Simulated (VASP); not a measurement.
Calculation: PBEsol GGA, VASP's PBE PAW potentials (set 64) (plane waves; VASP).

Input for VASP

POSCAR:
```
TlBr
1.0
  3.5156116221   0.0000000000   0.0000000000
  0.0000000000   3.5156116221   0.0000000000
  0.0000000000   0.0000000000   3.5156116221
Tl Br
1 1
Cart
  0.0000000000   0.0000000000   0.0000000000
  1.7578058111   1.7578058111   1.7578058111
```

File KPOINTS:
```
Automatic
0
gamma
8 8 8
0 0 0
```

**INCAR**
```
SYSTEM  =  TlBr
PREC  =  Accurate; ENCUT  =  500; LREAL  =  .FALSE.
LASPH  =  .TRUE.
EDIFF  =  1E-6; NELM  =  100; ALGO  =  Normal
LMAXMIX  =  4
ISMEAR  =  0; SIGMA  =  0.05
GGA  =  PS
IBRION  =  2; NSW  =  40; ISIF  =  3
EDIFFG  =  -0.02; PSTRESS  =  200
LWAVE  =  .FALSE.; LCHARG  =  .FALSE.
```

POTCAR, in this order: Tl_d Br (PBE.64 set). Program: vasp_std.

Output

**OSZICAR**
```
       N       E                     dE             d eps       ncg     rms          rms(c)
DAV:   1     0.100559855214E+03    0.10056E+03   -0.10335E+04  1012   0.127E+03
DAV:   2    -0.239902916159E+01   -0.10296E+03   -0.10112E+03  1256   0.266E+02
DAV:   3    -0.537887211443E+01   -0.29798E+01   -0.29764E+01  1082   0.416E+01
DAV:   4    -0.539190544775E+01   -0.13033E-01   -0.13033E-01  1172   0.329E+00
DAV:   5    -0.539201409189E+01   -0.10864E-03   -0.10864E-03  1118   0.287E-01    0.811E+00
DAV:   6    -0.529468128922E+01    0.97333E-01   -0.17992E-01  1034   0.339E+00    0.492E+00
DAV:   7    -0.528705805732E+01    0.76232E-02   -0.80844E-02  1082   0.197E+00    0.116E+00
DAV:   8    -0.528558217372E+01    0.14759E-02   -0.12484E-02  1046   0.962E-01    0.981E-02
DAV:   9    -0.528559242164E+01   -0.10248E-04   -0.57307E-04  1082   0.210E-01    0.530E-02
DAV:  10    -0.528559822032E+01   -0.57987E-05   -0.81101E-05  1148   0.757E-02    0.110E-02
DAV:  11    -0.528559536604E+01    0.28543E-05   -0.19415E-05  1028   0.410E-02    0.724E-03
DAV:  12    -0.528559535307E+01    0.12968E-07   -0.14513E-06   742   0.117E-02
   1 F= 0.13843471E+00 E0= 0.13843509E+00  d E =0.138435E+00
       N       E                     dE             d eps       ncg     rms          rms(c)
DAV:   1    -0.525934549593E+01    0.26250E-01   -0.12052E-01  1004   0.327E+00    0.441E-01
DAV:   2    -0.525396018500E+01    0.53853E-02   -0.10119E-02  1004   0.976E-01    0.172E-01
DAV:   3    -0.525309427681E+01    0.86591E-03   -0.31317E-03  1004   0.526E-01    0.127E-01
DAV:   4    -0.525308762157E+01    0.66552E-05   -0.78809E-05  1016   0.764E-02    0.306E-02
DAV:   5    -0.525308718905E+01    0.43252E-06   -0.16197E-05  1076   0.422E-02    0.100E-02
DAV:   6    -0.525308730172E+01   -0.11267E-06   -0.69110E-07   576   0.691E-03
   2 F= 0.13849233E+00 E0= 0.13849236E+00  d E =0.576225E-04
       N       E                     dE             d eps       ncg     rms          rms(c)
DAV:   1    -0.527284095724E+01   -0.19754E-01   -0.35949E-02   998   0.179E+00    0.241E-01
DAV:   2    -0.527124174701E+01    0.15992E-02   -0.29822E-03   980   0.525E-01    0.943E-02
DAV:   3    -0.527098002418E+01    0.26172E-03   -0.93856E-04   992   0.287E-01    0.704E-02
DAV:   4    -0.527097391171E+01    0.61125E-05   -0.23258E-05  1016   0.415E-02    0.168E-02
DAV:   5    -0.527097266886E+01    0.12428E-05   -0.52985E-06   962   0.240E-02    0.506E-03
DAV:   6    -0.527097255887E+01    0.10999E-06   -0.22120E-07   508   0.399E-03
   3 F= 0.13832339E+00 E0= 0.13832351E+00  d E =-.111317E-03
```

OUTCAR:
```
------------------------ aborting loop because EDIFF is reached ----------------------------------------
  FORCE on cell =-STRESS in cart. coord.  units (eV):
  Direction    XX          YY          ZZ          XY          YZ          ZX
  --------------------------------------------------------------------------------------
  Total        5.4089155      5.4089155      5.4089155     -0.0000000      0.0000000      0.0000000
  in kB      199.9859352    199.9859352    199.9859352     -0.0000000      0.0000000      0.0000000
  external PRESSURE =      -0.0140648 kB  Pullay stress =     200.0000000 kB
  volume of cell :       43.33
      direct lattice vectors                 reciprocal lattice vectors
     3.512425407 -0.000000000 -0.000000000     0.284703555 -0.000000000 -0.000000000
     0.000000000  3.512425407 -0.000000000     0.000000000  0.284703555 -0.000000000
     0.000000000  0.000000000  3.512425407     0.000000000  0.000000000  0.284703555
  FREE ENERGIE OF THE ION-ELECTRON SYSTEM (eV)
  ---------------------------------------------------
  free  energy   TOTEN  =        -5.2709725589 eV

  energy  without entropy=       -5.2709723141  energy(sigma->0) =       -5.27097244
  enthalpy is  TOTEN    =         0.1383233915 eV   P V=        5.4092959504

 reached required accuracy - stopping structural energy minimisation
```
(Selected blocks of OUTCAR.)

**CONTCAR**
```
TlBr
   1.00000000000000
     3.5124254066331528   -0.0000000000000000   -0.0000000000000000
     0.0000000000000000    3.5124254066331528   -0.0000000000000000
     0.0000000000000000    0.0000000000000000    3.5124254066331528
  Tl              Br
     1     1
Direct
     0.0000000000000000    0.0000000000000000    0.0000000000000000
     0.5000000000000000    0.5000000000000000    0.5000000000000000
```

### OUTCAR
```
 val. band max:        7.2064200324   @ k =   0.5000   0.5000   0.5000

 cond. band min:       7.4749050215   @ k =   0.5000   0.0000   0.0000


 Fermi energy:         7.3406621316

 k-point     1 :       0.0000    0.0000    0.0000
  band No.  band energies     occupation
      1      -9.4951      2.00000
      2      -4.2227      2.00000
      3      -4.2227      2.00000
      4      -3.7020      2.00000
      5      -3.7020      2.00000
      6      -3.7020      2.00000
      7       1.5465      2.00000
      8       3.9247      2.00000
      9       3.9247      2.00000
     10       3.9247      2.00000
     11      12.7712      0.00000
     12      12.7712      0.00000
     13      15.8806      0.00000
     14      15.8806      0.00000

 k-point     2 :       0.1250    0.0000    0.0000
  band No.  band energies     occupation
      1      -9.3999      2.00000
      2      -4.2156      2.00000
      3      -4.1743      2.00000
      4      -3.7388      2.00000
      5      -3.7388      2.00000
      6      -3.6989      2.00000
      7       0.9145      2.00000
      8       4.0733      2.00000
      9       4.0733      2.00000
     10       4.3914      2.00000
     11      12.8233      0.00000
     12      12.8323      0.00000
     13      15.2564      0.00000
     14      15.2564      0.00000

 k-point     3 :       0.2500    0.0000    0.0000
  band No.  band energies     occupation
      1      -9.1508      2.00000
      2      -4.1983      2.00000
      3      -4.0754      2.00000
      4      -3.8252      2.00000
      5      -3.8252      2.00000
      6      -3.6916      2.00000
      7      -0.1724      2.00000
      8       4.4573      2.00000
      9       4.4573      2.00000
     10       5.2455      2.00000
     11      11.4669      0.00000
     12      12.9641      0.00000
     13      13.9613      0.00000
     14      13.9613      0.00000

 k-point     4 :       0.3750    0.0000    0.0000
  band No.  band energies     occupation
...
```

Unless said otherwise, spin-orbit coupling is left out, though it shifts the bands of the heavy elements here.

The compound is TlBr in the CsCl type structure. This run relaxes it under an external pressure of 20 GPa. Symmetry was kept, so distortions that lower it aren't found.
